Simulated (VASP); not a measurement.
Given:

```yaml
crystal:
  lattice:
    - [1.48704, -2.57564, 0.00000]
    - [1.48704, 2.57564, 0.00000]
    - [0.00000, 0.00000, 3.23504]
  atoms:
    - { symbol: Al, position: [0.00000, 0.00000, 0.00000] }
    - { symbol: B, position: [0.33333, 0.66667, 0.50000] }
    - { symbol: B, position: [0.66667, 0.33333, 0.50000] }
```

These are LDA (Ceperley-Alder, Perdew-Zunger), VASP's LDA PAW potentials (set 64) (plane waves; VASP 6.6.1) values and carry that method's errors. Run with 650 eV cut-off, 11×11×9 Γ-centred mesh, first-order Methfessel-Paxton smearing of 0.10 eV, potentials Al B.

Finite-difference elastic constants of metals are sensitive to mesh and smearing; shear constants can be off by tens of GPa.

**Question.** Give the elastic stiffness tensor with the ions relaxed (GPa, in the frame of the cell).

**Answer.** 
|  | xx | yy | zz | yz | xz | xy |
|---|---|---|---|---|---|---|
| xx | 611 | 115 | -5.0 | 0.0 | 0.0 | 0.0 |
| yy | 115 | 611 | -5.0 | 0.0 | 0.0 | 0.0 |
| zz | -5.0 | -5.0 | 458 | 0.0 | 0.0 | 0.0 |
| yz | 0.0 | 0.0 | 0.0 | 21.2 | 0.0 | 0.0 |
| xz | 0.0 | 0.0 | 0.0 | 0.0 | 21.2 | 0.0 |
| xy | 0.0 | 0.0 | 0.0 | 0.0 | 0.0 | 248 |

**Question.** Predict the Hill bulk modulus, Hill shear modulus, Young's modulus, Poisson's ratio.

**Answer.** 
```yaml
hill_bulk_modulus: 205 GPa
hill_shear_modulus: 105 GPa
Young's modulus: 269 GPa
Poisson's ratio: 0.281
```

The compound is AlB2 in the AlB2 type structure. It was relaxed first. The electron count is odd and the run is not spin-polarised, which forces a metal.
